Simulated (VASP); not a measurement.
Computed with LDA (Ceperley-Alder, Perdew-Zunger), VASP's LDA PAW potentials (set 64) (plane waves; VASP 6.6.1).

VASP ran on this input.

INCAR:
```
! general
SYSTEM   = SnS2
PREC     = Accurate
ENCUT    = 400   ! plane-wave cut-off (eV)
LREAL    = .False.   ! projection in real space or not
LASPH    = .True.   ! aspherical one-centre terms

! electronic loop
EDIFF    = 1E-8   ! SCF stop (eV)
NELM     = 100
ALGO     = Normal   ! blocked Davidson
LMAXMIX  = 4   ! l cut-off of mixed one-centre charges

! smearing
ISMEAR   = 0
SIGMA    = 0.01   ! width (eV)

! ions
IBRION   = 8   ! DFPT with symmetry
NSW      = 1   ! most ionic steps

! output
LWAVE    = .False.
LCHARG   = .False.

! other
LEPSILON = .True.
```

**POSCAR**
```
SnS2
1
    1.8155862773    -3.1446879496     0.0000000000
    1.8155862773     3.1446879496    -0.0000000000
    0.0000000000     0.0000000000     5.7099782811
Sn S
1 2
Direct
  0.0000000000   1.0000000000   0.0000000000
  0.3333330000   0.6666670000   0.2570227284
  0.6666670000   0.3333330000   0.7429772716
```

KPOINTS:
```
Regular mesh
0
gamma
 10 10 6
```

POTCAR, in this order: Sn_d S (LDA.64 set). Program: vasp_std.

Output

OUTCAR:
```
 ion  position               nearest neighbor table
   1  0.000  0.000  0.000-   2 2.56   3 2.56   3 2.56   2 2.56   3 2.56   2 2.56
   2  0.333  0.667  0.257-   1 2.56   1 2.56   1 2.56
   3  0.667  0.333  0.743-   1 2.56   1 2.56   1 2.56
  LATTYP: Found a hexagonal cell.
 ALAT       =     3.6311727900
 C/A-ratio  =     1.5724887278
 Subroutine PRICEL returns:
 Original cell was already a primitive cell.
 Subroutine GETGRP returns: Found 12 space group operations
The static configuration has the point symmetry D_3d.
The dynamic configuration has the point symmetry D_3d.
 Subroutine INISYM returns: Found 12 space group operations
 Subroutine IBZKPT returns following result:
 Found     72 irreducible k-points:

 Following reciprocal coordinates:
            Coordinates               Weight
  0.000000  0.000000  0.000000      1.000000
  0.100000 -0.000000  0.000000      6.000000
  0.200000 -0.000000  0.000000      6.000000
  0.300000 -0.000000  0.000000      6.000000
  0.400000 -0.000000  0.000000      6.000000
  0.500000 -0.000000  0.000000      3.000000
  0.100000  0.100000  0.000000      6.000000
  0.200000  0.100000  0.000000     12.000000
  0.300000  0.100000  0.000000     12.000000
  0.400000  0.100000  0.000000     12.000000
  0.200000  0.200000  0.000000      6.000000
  0.300000  0.200000  0.000000     12.000000
  0.400000  0.200000  0.000000      6.000000
  0.300000  0.300000  0.000000      6.000000
  0.000000  0.000000  0.166667      2.000000
  0.100000 -0.000000  0.166667      6.000000
 -0.000000  0.100000  0.166667      6.000000
  0.200000 -0.000000  0.166667      6.000000
 -0.000000  0.200000  0.166667      6.000000
  0.300000 -0.000000  0.166667      6.000000
 -0.000000  0.300000  0.166667      6.000000
  0.400000 -0.000000  0.166667      6.000000
...
```

File OUTCAR:
```


 HEAD OF MICROSCOPIC STATIC DIELECTRIC TENSOR (INDEPENDENT PARTICLE, excluding Hartree and local field effects)
 ------------------------------------------------------
          10.076153     0.000000    -0.000000
           0.000000    10.076155    -0.000000
          -0.000000    -0.000000    10.038138
 ------------------------------------------------------

 MACROSCOPIC STATIC DIELECTRIC TENSOR (including local field effects in DFT)
 ------------------------------------------------------
           9.290546     0.000000     0.000000
           0.000000     9.290548     0.000000
           0.000000     0.000000     7.771878
 ------------------------------------------------------

 PIEZOELECTRIC TENSOR (including local field effects)  for field in x, y, z        (e  Angst)
          XX          YY          ZZ          XY          YZ          ZX
  --------------------------------------------------------------------------------
  x     0.00000     0.00000     0.00000     0.00000     0.00000     0.00000
  y     0.00000     0.00000     0.00000     0.00000     0.00000     0.00000
  z     0.00000     0.00000     0.00000     0.00000     0.00000     0.00000

 PIEZOELECTRIC TENSOR (including local field effects)  for field in x, y, z        (C/m^2)
          XX          YY          ZZ          XY          YZ          ZX
  --------------------------------------------------------------------------------
  x     0.00000     0.00000     0.00000     0.00000     0.00000     0.00000
  y     0.00000     0.00000     0.00000     0.00000     0.00000     0.00000
  z     0.00000     0.00000     0.00000     0.00000     0.00000     0.00000

 BORN EFFECTIVE CHARGES (including local field effects) (in |e|, cummulative output)
 ---------------------------------------------------------------------------------
 ion    1
    1     4.92041     0.00000     0.00000
    2     0.00000     4.92041     0.00000
    3     0.00000     0.00000     2.10464
 ion    2
    1    -2.46021     0.00000     0.00000
    2     0.00000    -2.46021     0.00000
    3     0.00000     0.00000    -1.05232
 ion    3
    1    -2.46021     0.00000     0.00000
    2     0.00000    -2.46021     0.00000
    3     0.00000     0.00000    -1.05232

   1 f  =   10.117454 THz    63.569836 2PiTHz  337.481928 cm-1    41.842407 meV

   2 f  =    9.241661 THz    58.067068 2PiTHz  308.268627 cm-1    38.220421 meV

   3 f  =    6.357945 THz    39.948144 2PiTHz  212.078202 cm-1    26.294334 meV

   4 f  =    6.357944 THz    39.948140 2PiTHz  212.078184 cm-1    26.294332 meV

   5 f  =    6.161111 THz    38.711400 2PiTHz  205.512532 cm-1    25.480295 meV

   6 f  =    6.161110 THz    38.711397 2PiTHz  205.512514 cm-1    25.480293 meV

   7 f/i=    0.000564 THz     0.003545 2PiTHz    0.018822 cm-1     0.002334 meV

   8 f/i=    0.020763 THz     0.130460 2PiTHz    0.692593 cm-1     0.085870 meV

   9 f/i=    0.020763 THz     0.130460 2PiTHz    0.692593 cm-1     0.085870 meV

 MACROSCOPIC STATIC DIELECTRIC TENSOR IONIC CONTRIBUTION
 ------------------------------------------------------
          10.436256     0.000000     0.000000
           0.000000    10.436258    -0.000000
           0.000000    -0.000000     0.704861
 ------------------------------------------------------

 ELASTIC MODULI CONTR FROM IONIC RELAXATION (kBar)
 Direction    XX          YY          ZZ          XY          YZ          ZX
 --------------------------------------------------------------------------------
 XX        -196.6514   -186.2342   -438.0221     -0.0000    -36.8979     -0.0000
 YY        -186.2342   -196.6515   -438.0222     -0.0000     36.8979     -0.0000
 ZZ        -438.0221   -438.0222  -1002.1971     -0.0000      0.0000     -0.0000
 XY          -0.0000     -0.0000     -0.0000     -5.2086     -0.0000    -46.0686
 YZ         -36.8979     36.8979      0.0000     -0.0000   -261.3851     -0.0000
 ZX          -0.0000     -0.0000     -0.0000    -46.0686     -0.0000   -407.4635
 --------------------------------------------------------------------------------

 PIEZOELECTRIC TENSOR IONIC CONTR  for field in x, y, z        (C/m^2)
          XX          YY          ZZ          XY          YZ          ZX
  --------------------------------------------------------------------------------
  x     0.00000    -0.00000     0.00000    -0.00000     0.00000    -0.00000
  y    -0.00000     0.00000    -0.00000    -0.00000    -0.00000    -0.00000
  z     0.00000     0.00000     0.00000     0.00000     0.00000     0.00000
```
(Selected blocks of OUTCAR.)

The dielectric response may not be converged in the k-mesh; for small gaps it tends to come out too large. Tensors are in the Cartesian frame of the cell as typed.

The compound is SnS2 in the 1T layered structure. It was relaxed first.
